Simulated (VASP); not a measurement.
Output of a VASP run:

**OSZICAR**
```
       N       E                     dE             d eps       ncg     rms          rms(c)
DAV:   1     0.193249833851E+03    0.19325E+03   -0.15093E+04   684   0.960E+02
DAV:   2    -0.151188061290E+02   -0.20837E+03   -0.20462E+03   792   0.269E+02
DAV:   3    -0.253945854271E+02   -0.10276E+02   -0.10215E+02   780   0.597E+01
DAV:   4    -0.255330519196E+02   -0.13847E+00   -0.13818E+00   870   0.602E+00
DAV:   5    -0.255343789758E+02   -0.13271E-02   -0.13266E-02   784   0.616E-01    0.796E+00
DAV:   6    -0.248077555441E+02    0.72662E+00   -0.18057E+00   834   0.126E+01    0.617E+00
DAV:   7    -0.247243622039E+02    0.83393E-01   -0.62572E-01   826   0.410E+00    0.244E+00
DAV:   8    -0.247160707474E+02    0.82915E-02   -0.73058E-02   790   0.289E+00    0.415E-01
DAV:   9    -0.247146778685E+02    0.13929E-02   -0.12585E-02   786   0.127E+00    0.899E-02
DAV:  10    -0.247143916907E+02    0.28618E-03   -0.10379E-03   822   0.323E-01    0.488E-02
DAV:  11    -0.247143922446E+02   -0.55398E-06   -0.71557E-04   838   0.219E-01    0.295E-02
DAV:  12    -0.247143727051E+02    0.19539E-04   -0.14155E-04   766   0.112E-01    0.875E-03
DAV:  13    -0.247143732689E+02   -0.56378E-06   -0.79425E-06   754   0.143E-02
   1 F= -.24714373E+02 E0= -.24709727E+02  d E =-.929331E-02
```

**OUTCAR**
```
------------------------ aborting loop because EDIFF is reached ----------------------------------------
  FORCE on cell =-STRESS in cart. coord.  units (eV):
  Direction    XX          YY          ZZ          XY          YZ          ZX
  --------------------------------------------------------------------------------------
  Total       -2.3151747     -2.3151747     -2.9170197      0.0000000      0.0000000      0.0000000
  in kB      -24.2971683    -24.2971683    -30.6133777      0.0000000      0.0000000      0.0000000
  external PRESSURE =     -26.4025714 kB  Pullay stress =       0.0000000 kB
  volume of cell :      152.66
      direct lattice vectors                 reciprocal lattice vectors
    -4.019060000  4.019060000  2.362815000     0.000000000  0.124407200  0.211611997
     4.019060000 -4.019060000  2.362815000     0.124407200  0.000000000  0.211611997
     4.019060000  4.019060000 -2.362815000     0.124407200  0.124407200  0.000000000
  FREE ENERGIE OF THE ION-ELECTRON SYSTEM (eV)
  ---------------------------------------------------
  free  energy   TOTEN  =       -24.7143732689 eV

  energy  without entropy=      -24.7050799580  energy(sigma->0) =      -24.70972661
```
(Selected blocks of OUTCAR.)

File POSCAR:
```
CdAs2
1
   -4.0190600000     4.0190600000     2.3628150000
    4.0190600000    -4.0190600000     2.3628150000
    4.0190600000     4.0190600000    -2.3628150000
Cd As
2 4
Direct
  0.7500000000   0.2500000000   0.5000000000
  0.0000000000   0.0000000000   0.0000000000
  0.3750000000   0.5632900000   0.6882900000
  0.3132900000   0.1250000000   0.6882900000
  0.8750000000   0.6867100000   0.3117100000
  0.4367100000   0.6250000000   0.3117100000
```

**Question.** Write an INCAR and KPOINTS that could have produced this output.

**Answer.** One answer among several that fit: the input of the run itself, LDA (Ceperley-Alder, Perdew-Zunger), plane waves, VASP's LDA PAW potentials (set 64).

INCAR:
```
NELM=100   ! most electronic steps
ALGO=Normal   ! blocked Davidson
EDIFF=1E-6   ! SCF stop (eV)
SYSTEM=CdAs2
ENCUT=300   ! plane-wave cut-off (eV)
LWAVE=F
SIGMA=0.1
LCHARG=F
ISIF=2
PREC=Accurate
LMAXMIX=4
LASPH=T   ! aspherical one-centre terms
LREAL=F
ISMEAR=-1
```

File KPOINTS:
```
Automatic
0
G
 4 4 4
```

POTCAR, in this order: Cd As (LDA.64 set). Program: vasp_std.

At this cut-off the stress carries a Pulay error, which pulls relaxed volumes low.

The structure comes from a computed database's CdAs2 entry; how it stands against other phases isn't given here. The cell was not relaxed at this level. The k-mesh is coarse (spacing up to 0.39 per Å, 2π included), so the numbers may not be converged in it. The run is one of a series of settings (GGA removed, POTCAR Cd As (LDA.64 set) against the base run), some of them coarse on purpose.
